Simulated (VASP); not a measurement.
These are PBEsol GGA, VASP's PBE PAW potentials (set 64) (plane waves; VASP) values and carry that method's errors.

Input for VASP

### POSCAR
```
LuIr2
1
    0.0000000000     3.6889360000     3.6889360000
    3.6889360000     0.0000000000     3.6889360000
    3.6889360000     3.6889360000     0.0000000000
Lu Ir
2 4
Direct
  0.7500000000   0.7500000000   0.7500000000
  0.5000000000   0.5000000000   0.5000000000
  0.1250000000   0.6250000000   0.1250000000
  0.1250000000   0.1250000000   0.1250000000
  0.6250000000   0.1250000000   0.1250000000
  0.1250000000   0.1250000000   0.6250000000
```

File KPOINTS:
```
Automatic
0
gamma
 6 6 6
```

INCAR:
```
! general
SYSTEM  = LuIr2
PREC    = Accurate
ENCUT   = 300
LREAL   = .False.
LASPH   = .True.

! electronic loop
EDIFF   = 1E-6
NELM    = 100
ALGO    = Normal
LMAXMIX = 6

! smearing
ISMEAR  = -1
SIGMA   = 0.136

! functional
GGA     = PS

! ions
ISIF    = 2

! output
LWAVE   = .False.
LCHARG  = .False.
```

POTCAR, in this order: Lu_3 Ir (PBE.64 set). Program: vasp_std.

At this cut-off the stress carries a Pulay error, which pulls relaxed volumes low. Unless said otherwise, spin-orbit coupling is left out, though it shifts the bands of the heavy elements here.

Question: What does the run give for the energy per atom (σ→0), pressure, band gap (on the k-mesh)?

Answer: 
```json
{
  "energy per atom (σ→0)": "-8.992 eV/atom",
  "band gap (on the k-mesh)": "none (metal, semimetal or under 0.01 eV)",
  "pressure": "4.25 GPa"
}
```

OSZICAR:
```
...
DAV:   9    -0.540856139951E+02    0.28449E-02   -0.14011E-01  1960   0.278E+00    0.121E+00
DAV:  10    -0.540813430063E+02    0.42710E-02   -0.32084E-02  1728   0.134E+00    0.185E-01
DAV:  11    -0.540813269000E+02    0.16106E-04   -0.21133E-03  1928   0.431E-01    0.107E-01
DAV:  12    -0.540812958036E+02    0.31096E-04   -0.11579E-04  1848   0.111E-01    0.400E-02
DAV:  13    -0.540812916507E+02    0.41529E-05   -0.15214E-05  1376   0.398E-02    0.574E-03
DAV:  14    -0.540812928322E+02   -0.11815E-05   -0.13726E-05  1328   0.226E-02    0.469E-03
DAV:  15    -0.540812927110E+02    0.12124E-06   -0.31497E-07   816   0.124E-02
   1 F= -.54081293E+02 E0= -.53951679E+02  d E =-.259227E+00
```

The structure comes from a computed database's LuIr2 entry (Fd-3m); how it stands against other phases isn't given here. The cell was rescaled from that entry and not relaxed at this level, so the pressure belongs to this chosen volume.
